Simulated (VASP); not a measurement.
VASP runs on Ag (fcc) share one base input (PBE GGA, plane waves, VASP's PBE PAW potentials (set 64)) and change the settings named in each case.

File POSCAR:
```
Ag
1
    0.0000000000     2.0859000000     2.0859000000
    2.0859000000     0.0000000000     2.0859000000
    2.0859000000     2.0859000000     0.0000000000
Ag
1
Direct
  0.0000000000   0.0000000000   0.0000000000
```

**KPOINTS**
```
Automatic mesh
0
Gamma
14 14 14
0 0 0
```

**INCAR**
```
ALGO = Normal
EDIFF = 1E-6
ENCUT = 400
GGA = PE
ISIF = 2
ISMEAR = 1
LASPH = T
LCHARG = F
LMAXMIX = 4
LREAL = F
LWAVE = F
NELM = 100
PREC = Accurate
SIGMA = 0.1
SYSTEM = Ag
```

POTCAR, in this order: Ag (PBE.64 set). Program: vasp_std.

```csv
change,electronic steps
base run,11
NBANDS = 6,11
NBANDS = 7,11
NBANDS = 13,11
NBANDS = 18,11
```

The compound is Ag in the fcc structure. The cell was not relaxed at this level.
